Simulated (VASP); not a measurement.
ReCl3: single point with PBE

The system is ReCl3.

```
CELL_PARAMETERS angstrom
5.27716 0.00000 0.00000
0.00000 5.27716 0.00000
0.00000 0.00000 5.27716
ATOMIC_POSITIONS crystal
Re 0.00000 0.00000 0.00000
Re 0.50000 0.50000 0.50000
Cl 0.25000 0.00000 0.50000
Cl 0.50000 0.75000 0.00000
Cl 0.75000 0.00000 0.50000
Cl 0.50000 0.25000 0.00000
Cl 0.00000 0.50000 0.75000
Cl 0.00000 0.50000 0.25000
```

The cell was built by a generator and needn't be a form met in nature.

```
Program             : VASP 6.6.1
Task                : single point
Functional          : PBE
Potentials or basis : VASP PAW PBE potentials, release 64 (Re, Cl)
Cutoff              : 520 eV
k mesh              : 6 × 6 × 6
Occupations         : fermi-dirac, width 0.0725 eV
Spin                : no spin polarisation
```

```
Pressure               : -0.2 GPa
Band gap on the k mesh : none (metal or under the smearing width)
```

Levels at points of the mesh, in eV from the Fermi level:
```tsv
k point	band 24	band 25	band 26	band 27	band 28	band 29	band 30	band 31	band 32	band 33
(0.00, 0.00, 0.00)	-0.08	-0.08	-0.08	0.02	0.02	0.32	0.38	0.38	0.38	0.80
(0.50, 0.00, 0.00)	-1.07	-0.36	-0.36	0.08	0.08	0.14	0.14	0.32	0.32	0.58
(0.50, 0.50, 0.00)	-1.29	-0.98	-0.85	-0.85	0.04	0.04	0.06	0.35	0.43	0.43
(0.50, 0.50, 0.50)	-3.54	-0.36	-0.36	-0.36	-0.36	-0.36	-0.36	0.57	0.57	0.57
```

It took 120 s on 1 thread of Intel(R) Xeon(R) Platinum 8259CL CPU @ 2.50GHz (Skylake/Cascade Lake) (shared host), peak memory 0.28 GiB.

Spin-orbit coupling is left out, which matters for the levels of Re.
